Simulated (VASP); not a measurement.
# ZnPb with AM05: from relaxation to properties

What structure does ZnPb take at this level, and what are its properties? The steps: full relaxation (AM05), second relaxation, single point with fields (AM05), bands along the symmetry lines (AM05), total and projected DOS (AM05), independent-particle dielectric function (AM05), elastic tensor by finite strains (AM05) and bands along the symmetry lines (AM05 + SOC). The cell is invented: it takes the structure of a Materials Project entry for MgCd (space group 166 there), with all of its atoms replaced by other elements, volume scaled by an estimate. It may not be a known or stable phase.

Program: VASP 6.6.1. Level of theory: AM05; plane waves and PAW (Pb_d, Zn), in the first sound run; inputs show where later runs differ. Results are calculated unless marked as measured.

**1. Set-up**

Before any relaxation, the start is as follows. The structure is trigonal, space group R-3m (No. 166). The conventional cell has a = 3.207 Å, b = 3.207 Å, c = 14.370 Å, α = 90.00°, β = 90.00°, γ = 120.00°. Nearest to Pb lie 6 Zn at 3.03 Å and 6 Pb at 3.21 Å. Zn has 6 Pb at 3.03 Å and 6 Zn at 3.21 Å nearest. It derives from MgCd. it takes the structure of a Materials Project entry for MgCd (space group 166 there), with all of its atoms replaced by other elements, volume scaled by an estimate. Farther neighbours are not listed.

**2. Full relaxation (AM05)**

The start need not lie at this functional's minimum. ISIF = 3 frees volume, shape and positions, and EDIFFG sets the threshold on forces and stress at which the search stops. AM05 is built from the electron gas and the surface model, and does well on lattice constants.

Input file INCAR:

```
SYSTEM = ZnPb
PREC = Accurate
ENCUT = 400
EDIFF = 1E-06
NELM = 100
ISMEAR = 1
SIGMA = 0.2
LREAL = .FALSE.
ALGO = Normal
GGA = AM
LORBIT = 11
LWAVE = .FALSE.
LCHARG = .FALSE.
IBRION = 2
NSW = 60
ISIF = 3
EDIFFG = -0.01
```

Input file POSCAR:

```
ZnPb
1.0
    1.6034430000      0.9257480000      4.7901300000
   -1.6034430000      0.9257480000      4.7901300000
    0.0000000000     -1.8514960000      4.7901300000
Pb Zn
1 1
Direct
    0.0000000000      0.0000000000      0.0000000000
    0.5000000000      0.5000000000      0.5000000000
```

Input file KPOINTS:

```
Automatic mesh
0
Gamma
8 8 8
0 0 0
```

PAW data sets: Pb_d and Zn (PBE family, release 64).

Launch:

```bash
$ mpirun -np 1 vasp_std
```

The program printed:

```text
[banner, memory and clock lines left out]
running    1 mpi-ranks, on    1 nodes
 distrk:  each k-point on    1 cores,    1 groups
 distr:  one band on    1 cores,    1 groups

 POSCAR found type information on POSCAR PbZn
 POSCAR found :  2 types and       2 ions
|                                                                             |
|               ----> ADVICE to this user running VASP <----                  |
|                                                                             |
|     You enforced a specific xc type in the INCAR file but a different       |
|     [... a line on the potential file left out ...]
|     I HOPE YOU KNOW WHAT YOU ARE DOING!                                     |
|                                                                             |

 LDA part: xc-table for (Slater+PW92), standard interpolation
 POSCAR, INCAR and KPOINTS ok, starting setup
 FFT: planning ... GRIDC
 FFT: planning ... GRID_SOFT
 FFT: planning ... GRID
 WAVECAR not read
 entering main loop
       N       E                     dE             d eps       ncg     rms          rms(c)
DAV:   1     0.171841695563E+03    0.17184E+03   -0.11695E+04  2218   0.176E+03
DAV:   2     0.385169727596E+01   -0.16799E+03   -0.16600E+03  2211   0.361E+02
DAV:   3    -0.450693030004E+01   -0.83586E+01   -0.83343E+01  2805   0.972E+01
DAV:   4    -0.464294259397E+01   -0.13601E+00   -0.13597E+00  2637   0.127E+01
DAV:   5    -0.464838921670E+01   -0.54466E-02   -0.54463E-02  2817   0.238E+00    0.215E+00
DAV:   6    -0.450070683443E+01    0.14768E+00   -0.79722E-01  2572   0.156E+01    0.182E+00
DAV:   7    -0.449034840807E+01    0.10358E-01   -0.62068E-02  2403   0.354E+00    0.833E-01
DAV:   8    -0.448621567479E+01    0.41327E-02   -0.81685E-03  3037   0.123E+00    0.150E-01
DAV:   9    -0.448602730119E+01    0.18837E-03   -0.73865E-04  3122   0.412E-01    0.290E-02
DAV:  10    -0.448601464506E+01    0.12656E-04   -0.15846E-04  2636   0.164E-01    0.107E-02
DAV:  11    -0.448601564751E+01   -0.10025E-05   -0.16238E-05  3271   0.543E-02    0.246E-03
DAV:  12    -0.448601550691E+01    0.14060E-06   -0.20566E-06  1713   0.256E-02
   1 F= -.44860155E+01 E0= -.44865169E+01  d E =-.448602E+01
 curvature:   0.00 expect dE= 0.000E+00 dE for cont linesearch  0.000E+00
 trial: gam= 0.00000 g(F)=  0.296E-58 g(S)=  0.244E+00 ort = 0.000E+00 (trialstep = 0.100E+01)
 search vector abs. value=  0.244E+00
 bond charge predicted
       N       E                     dE             d eps       ncg     rms          rms(c)
DAV:   1    -0.873417740554E+01   -0.42482E+01   -0.10993E+02  2317   0.217E+02    0.129E+01
DAV:   2    -0.526532458949E+01    0.34689E+01   -0.10406E+01  2354   0.593E+01    0.503E+00
DAV:   3    -0.467525209491E+01    0.59007E+00   -0.11863E+00  2677   0.176E+01    0.205E+00
DAV:   4    -0.459646060407E+01    0.78791E-01   -0.12269E-01  3381   0.476E+00    0.667E-01
DAV:   5    -0.458771631236E+01    0.87443E-02   -0.16057E-02  3114   0.204E+00    0.789E-02
DAV:   6    -0.458784446947E+01   -0.12816E-03   -0.33332E-03  2476   0.687E-01    0.524E-02
DAV:   7    -0.458784547674E+01   -0.10073E-05   -0.23264E-04  2933   0.222E-01    0.162E-02
DAV:   8    -0.458784873375E+01   -0.32570E-05   -0.47451E-05  2925   0.970E-02    0.774E-03
DAV:   9    -0.458784726011E+01    0.14736E-05   -0.10815E-05  2293   0.559E-02    0.105E-03
DAV:  10    -0.458784719628E+01    0.63829E-07   -0.48456E-07  1231   0.922E-03
   2 F= -.45878472E+01 E0= -.45884853E+01  d E =-.101832E+00
[... from here on, the cycles between the ionic steps are left out ...]
   3 F= -.45882180E+01 E0= -.45888113E+01  d E =-.102203E+00
   4 F= -.46021867E+01 E0= -.46032296E+01  d E =-.139687E-01
   5 F= -.46130051E+01 E0= -.46126485E+01  d E =-.247870E-01
   6 F= -.46110227E+01 E0= -.46113780E+01  d E =-.228047E-01
   7 F= -.46177732E+01 E0= -.46181577E+01  d E =-.295552E-01
   8 F= -.46181562E+01 E0= -.46187747E+01  d E =-.299382E-01
   9 F= -.46225730E+01 E0= -.46229641E+01  d E =-.441683E-02
  10 F= -.46228317E+01 E0= -.46233745E+01  d E =-.467551E-02
  11 F= -.46228288E+01 E0= -.46234072E+01  d E =-.467259E-02
  12 F= -.46228357E+01 E0= -.46233987E+01  d E =-.467954E-02
 curvature:  -0.55 expect dE=-0.127E-02 dE for cont linesearch -0.221E-06
 trial: gam=-0.15869 g(F)=  0.174E-58 g(S)=  0.231E-02 ort = 0.103E-03 (trialstep = 0.101E+01)
 search vector abs. value=  0.294E-02
 bond charge predicted
       N       E                     dE             d eps       ncg     rms          rms(c)
DAV:   1    -0.465850936928E+01   -0.35673E-01   -0.87919E-01  2420   0.154E+01    0.115E+00
DAV:   2    -0.463042477558E+01    0.28085E-01   -0.92143E-02  2362   0.581E+00    0.479E-01
DAV:   3    -0.462497127362E+01    0.54535E-02   -0.96318E-03  3065   0.165E+00    0.192E-01
DAV:   4    -0.462418399896E+01    0.78727E-03   -0.12226E-03  3364   0.505E-01    0.649E-02
DAV:   5    -0.462409060513E+01    0.93394E-04   -0.29585E-04  3208   0.264E-01    0.109E-02
DAV:   6    -0.462409296191E+01   -0.23568E-05   -0.50196E-05  2396   0.104E-01    0.724E-03
DAV:   7    -0.462409272811E+01    0.23380E-06   -0.53481E-06  2324   0.402E-02
  13 F= -.46240927E+01 E0= -.46248096E+01  d E =-.125698E-02
 trial-energy change:   -0.001257  1 .order   -0.001171   -0.002312   -0.000029
 step:   1.0178(harm=  1.0202)  dis= 0.00000  next Energy=    -4.624093 (dE=-0.126E-02)
 reached required accuracy - stopping structural energy minimisation
```

It took 16 min on 1 MPI rank of AMD EPYC 7R43, shared host; peak memory 0.17 GiB.

The logs omit lines about the potential files and the build; timing stands in the text.

OUTCAR, selected parts (step 2):

```text
ion  position               nearest neighbor table
   1  0.000  0.000  0.000-   2 3.03   2 3.03   2 3.03   2 3.03   2 3.03   2 3.03
   2  0.500  0.500  0.500-   1 3.03   1 3.03   1 3.03   1 3.03   1 3.03   1 3.03

  LATTYP: Found a trigonal (rhomboedric) cell.
 ALAT       =     5.1355023348
 COS(alpha) =     0.8050284763

 Subroutine GETGRP returns: Found 12 space group operations
 (whereof 12 operations were pure point group operations)

The static configuration has the point symmetry D_3d.

 Found     65 irreducible k-points:

   k-points           NKPTS =     65   k-points in BZ     NKDIM =     65   number of bands    NBANDS=     17

   dimension x,y,z NGX =    36 NGY =   36 NGZ =   36
   dimension x,y,z NGXF=    72 NGYF=   72 NGZF=   72

   ENCUT  =  400.0 eV  29.40 Ry    5.42 a.u.   8.37  8.37  8.37*2*pi/ulx,y,z

   NELECT =      26.0000    total number of electrons

 k-points in reciprocal lattice and weights: Automatic mesh
   0.00000000  0.00000000  0.00000000       0.002
   0.12500000  0.00000000  0.00000000       0.012
   0.25000000  0.00000000  0.00000000       0.012
   0.37500000  0.00000000  0.00000000       0.012
   0.50000000  0.00000000  0.00000000       0.006
   0.12500000  0.12500000  0.00000000       0.012
   0.25000000  0.12500000  0.00000000       0.023
   0.37500000  0.12500000 -0.00000000       0.023
   0.50000000  0.12500000  0.00000000       0.023
[...]
-0.37500000  0.50000000  0.37500000       0.012
   0.50000000  0.50000000  0.50000000       0.002

 average (electrostatic) potential at core
       1 -91.5036       2 -33.7459

 E-fermi :   5.6066

 k-point     1 :       0.0000    0.0000    0.0000
  band No.  band energies     occupation
    ...
      9      -1.6752      2.00000
     10      -1.6120      2.00000
     11      -1.6120      2.00000
     12       3.2089      2.00000
     13       3.9804      2.00000
     14      11.3997      0.00000
     15      11.3997      0.00000
     16      14.8451      0.00000
     17      15.0345      0.00000

 k-point     2 :       0.1250    0.0000    0.0000
  band No.  band energies     occupation
    ...
      9      -1.6538      2.00000
     10      -1.6487      2.00000
     11      -1.6226      2.00000
     12       3.1151      2.00000
     13       4.5767      2.00000
     14       9.2108     -0.00000
     15      10.9326      0.00000
     16      13.2156      0.00000
     17      13.9615      0.00000

 k-point     3 :       0.2500    0.0000    0.0000
  band No.  band energies     occupation
    ...
      9      -1.6571      2.00000
     10      -1.6555      2.00000
     11      -1.5943      2.00000
     12       3.0760      2.00000
     13       5.4781      1.87628
     14       6.6438     -0.00000
     15      10.0729      0.00000
     16      10.4915      0.00000
     17      12.6708      0.00000

  Total        0.0063489      0.0063489      0.0031982      0.0000000      0.0000000      0.0000000
  in kB        0.2189039      0.2189038      0.1102713      0.0000000      0.0000000      0.0000000
  external PRESSURE =       0.1826930 kB  Pullay stress =       0.0000000 kB

  energy-cutoff  :      400.00
  volume of cell :       46.47
      direct lattice vectors                 reciprocal lattice vectors
     1.738082791  1.003482255  4.440388291     0.287673293  0.166088305  0.075068510
    -1.738082791  1.003482255  4.440388291    -0.287673293  0.166088305  0.075068510
     0.000000000 -2.006964510  4.440388291     0.000000000 -0.332176610  0.075068510

 POSITION                                       TOTAL-FORCE (eV/Angst)
 -----------------------------------------------------------------------------------
      0.00000      0.00000      0.00000        -0.000000      0.000000      0.000000
      0.00000     -0.00000      6.66058         0.000000     -0.000000     -0.000000
 -----------------------------------------------------------------------------------
    total drift:                                0.000000     -0.000000      0.000000

  FREE ENERGIE OF THE ION-ELECTRON SYSTEM (eV)
  ---------------------------------------------------
  free  energy   TOTEN  =        -4.6240927281 eV

  energy  without entropy=       -4.6262433286  energy(sigma->0) =       -4.62480959

 reached required accuracy - stopping structural energy minimisation

 total charge
# of ion       s       p       d       tot
------------------------------------------
    1        1.362   0.831   9.816  12.009
    2        0.652   0.285   9.728  10.665
--------------------------------------------------
tot          2.014   1.115  19.544  22.673

[... 3 further parts left out ...]
```

CONTCAR:

```
ZnPb
   1.00000000000000
     1.7380827909458509    1.0034822551721005    4.4403882905520415
    -1.7380827909458509    1.0034822551721005    4.4403882905520415
     0.0000000000000000   -2.0069645103442015    4.4403882905520415
  Pb              Zn
     1     1
Direct
     0.0000000000000000    0.0000000000000000    0.0000000000000000
     0.5000000000000000    0.5000000000000000    0.5000000000000000
```

The k-mesh is coarse for a metal. The PAW data sets were made with PBE, which is usual practice but a small mismatch for other functionals. After so large a change of volume the plane waves of the start cell no longer fit, so the final stress carries a basis-set error. The run keeps the 12 symmetry operations of its start, so it cannot find a distortion of lower symmetry.

The steps of the relaxation:

| step | energy less that of the first step (eV) | largest force (eV/Å) | pressure (GPa) | volume (Å³) |
| --- | --- | --- | --- | --- |
| 1 | 0.0000 | 0.0000 | 5.92 | 42.66 |
| 2 | -0.1018 | 0.0000 | -1.15 | 47.68 |
| 3 | -0.1022 | 0.0000 | -0.80 | 47.33 |
| 4 | -0.1162 | 0.0000 | -0.34 | 46.86 |
| 5 | -0.1270 | 0.0000 | 0.35 | 46.19 |
| 6 | -0.1250 | 0.0000 | 2.26 | 44.77 |
| 7 | -0.1318 | 0.0000 | 0.95 | 45.70 |
| 8 | -0.1321 | 0.0000 | 1.39 | 45.35 |
| 9 | -0.1366 | 0.0000 | 0.46 | 46.23 |
| 10 | -0.1368 | 0.0000 | 0.45 | 46.09 |
| 11 | -0.1368 | 0.0000 | 0.62 | 46.04 |
| 12 | -0.1368 | 0.0000 | 0.56 | 46.06 |
| 13 | -0.1381 | 0.0000 | 0.02 | 46.47 |

| conventional cell, symmetrised | before | after | change |
| --- | --- | --- | --- |
| a (Å) | 3.207 | 3.476 | +8.4 % |
| b (Å) | 3.207 | 3.476 | +8.4 % |
| c (Å) | 14.370 | 13.321 | -7.3 % |
| volume (Å³/atom) | 21.33 | 23.23 | +8.9 % |

The relaxed structure:

```xyz
2
Lattice="1.7381 1.0035 4.4404 -1.7381 1.0035 4.4404 0.0000 -2.0070 4.4404" Properties=species:S:1:pos:R:3 pbc="T T T"
Pb    0.0000    0.0000    0.0000
Zn    0.0000    0.0000    6.6606
```

Numbers from this step:

```
electrons                       : 26
bands                           : 17
irreducible k-points            : 65
symmetry operations             : 12
free energy (TOTEN)             : -4.624 eV
energy at zero smearing         : -4.625 eV
Fermi energy                    : 5.607 eV
pressure                        : 0.01827 GPa
metallic                        : yes
SCF cycles over all ionic steps : 101
```

It ends with forces that vanish by symmetry and a pressure of 0.02 GPa.

(Part 1 of 4 ends here.)

[Lines on the potential files, build, host, timing and source positions are cut from VASP's logs without a mark.]

[Logs are printed without paths, hosts, clocks, repeated set-up lines and the standing remarks that a program may print on its own settings, such as how far it seeks lower states.]

[Hosts, paths, dates, database ids (printed as entryN), source tags and the programs' standing remarks are cut or masked in the printed files.]

[A measured line is paired with the nearest computed mode of its activity, which favours agreement.]

[In band tables of VASP the shares of atoms and orbitals are scaled to a sum of 1 inside the atoms' spheres.]
